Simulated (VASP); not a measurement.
Given:

```yaml
crystal:
  lattice:
    - [5.14154, 0.00000, 0.00000]
    - [0.00000, 3.32130, 0.00000]
    - [0.00000, 0.00000, 5.56978]
  atoms:
    - { symbol: Si, position: [0.81346, 0.72654, 0.59813] }
    - { symbol: Si, position: [0.18075, 0.27934, 0.42834] }
    - { symbol: Si, position: [0.67286, 0.26614, 0.07613] }
    - { symbol: Si, position: [0.33306, 0.73683, 0.91668] }
    - { symbol: Ni, position: [0.50733, 0.22522, 0.67204] }
    - { symbol: Ni, position: [0.49017, 0.75055, 0.31596] }
    - { symbol: Ni, position: [0.99139, 0.75682, 0.19047] }
    - { symbol: Ni, position: [0.01097, 0.25857, 0.80225] }
```

The numbers are results of PBE GGA, VASP's PBE PAW potentials (set 64) (plane waves; VASP), not measurements. Run with 300 eV cut-off, 4×5×3 Γ-centred mesh, Fermi-Dirac smearing of 0.050 eV, potentials Si Ni.

At this cut-off the stress carries a Pulay error, which pulls relaxed volumes low.

Question: Give the force on each atom (eV/Å).

Answer: 
```json
[
 {"atom": "Si1", "Fx": "0.068", "Fy": "0.859", "Fz": "-0.981"},
 {"atom": "Si2", "Fx": "-0.664", "Fy": "-0.703", "Fz": "-1.169"},
 {"atom": "Si3", "Fx": "0.480", "Fy": "-0.478", "Fz": "0.286"},
 {"atom": "Si4", "Fx": "-0.602", "Fy": "0.165", "Fz": "0.078"},
 {"atom": "Ni5", "Fx": "0.409", "Fy": "0.351", "Fz": "1.193"},
 {"atom": "Ni6", "Fx": "0.166", "Fy": "0.245", "Fz": "-0.452"},
 {"atom": "Ni7", "Fx": "0.080", "Fy": "0.288", "Fz": "-0.171"},
 {"atom": "Ni8", "Fx": "0.063", "Fy": "-0.727", "Fz": "1.215"}
]
```

Question: Give the stress tensor in GPa (positive for a compressed cell).

Answer: 
```
 7.03  -1.08   1.79
-1.08   5.08  -1.50
 1.79  -1.50   6.14
```
The pressure is its mean diagonal, 6.08 GPa.

The structure comes from a computed database's SiNi entry, a phase known from measurement. The cell was not relaxed at this level, atoms are displaced from their ideal sites. The run is not spin-polarised, so no magnetic state was tried.
